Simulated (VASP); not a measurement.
Calculation: PBE GGA, VASP's PBE PAW potentials (set 64) (plane waves; VASP).

Input for VASP

KPOINTS:
```
Automatic mesh
0
G
 7 5 1
0 0 0
```

POSCAR:
```
PtAl2(110) slab
1
    4.2024604987     0.0000000000     0.0000000000
    0.0000000000     5.9431767418    -0.0000000000
   -0.0000000000    -0.0000000000    27.6915864244
Al Pt
12 6
Direct
  0.5000000000   0.2500000000   0.3103010000
  0.0000000000   0.2500000000   0.3861800000
  0.0000000000   0.7500000000   0.3861800000
  0.5000000000   0.7500000000   0.3103010000
  0.5000000000   0.2500000000   0.4620600000
  0.0000000000   0.2500000000   0.5379400000
  0.0000000000   0.7500000000   0.5379400000
  0.5000000000   0.7500000000   0.4620600000
  0.5000000000   0.2500000000   0.6138200000
  0.0000000000   0.2500000000   0.6896990000
  0.0000000000   0.7500000000   0.6896990000
  0.5000000000   0.7500000000   0.6138200000
  0.0000000000   0.0000000000   0.3103010000
  0.5000000000   0.5000000000   0.3861800000
  0.0000000000   0.0000000000   0.4620600000
  0.5000000000   0.5000000000   0.5379400000
  0.0000000000   0.0000000000   0.6138200000
  0.5000000000   0.5000000000   0.6896990000
```

INCAR:
```
ALGO  =  Normal
DIPOL  =  0.5 0.5 0.5
EDIFF  =  1E-5
EDIFFG  =  -0.03
ENCUT  =  400
GGA  =  PE
IBRION  =  2
IDIPOL  =  3
ISIF  =  2
ISMEAR  =  1
LASPH  =  .TRUE.
LCHARG  =  .FALSE.
LDIPOL  =  .TRUE.
LMAXMIX  =  6
LREAL  =  Auto
LWAVE  =  .TRUE.
NELM  =  100
NELMIN  =  4
NSW  =  50
PREC  =  Normal
SIGMA  =  0.1
SYSTEM  =  PtAl2(110) slab
```

POTCAR, in this order: Al Pt (PBE.64 set). Program: vasp_std.

**Question.** What will the output report for the number of irreducible k-points (NKPTS), largest plane-wave count, number of space-group operations, FFT grid (NGX, NGY, NGZ)?

**Answer.** 
The number of irreducible k-points (NKPTS) is 12 and the largest plane-wave count is 12603. The number of space-group operations comes out as 8 and the FFT grid (NGX, NGY, NGZ) is 24 × 30 × 140.

The cell is a thin slab with vacuum, built from PtAl2 (fluorite): (110) face.
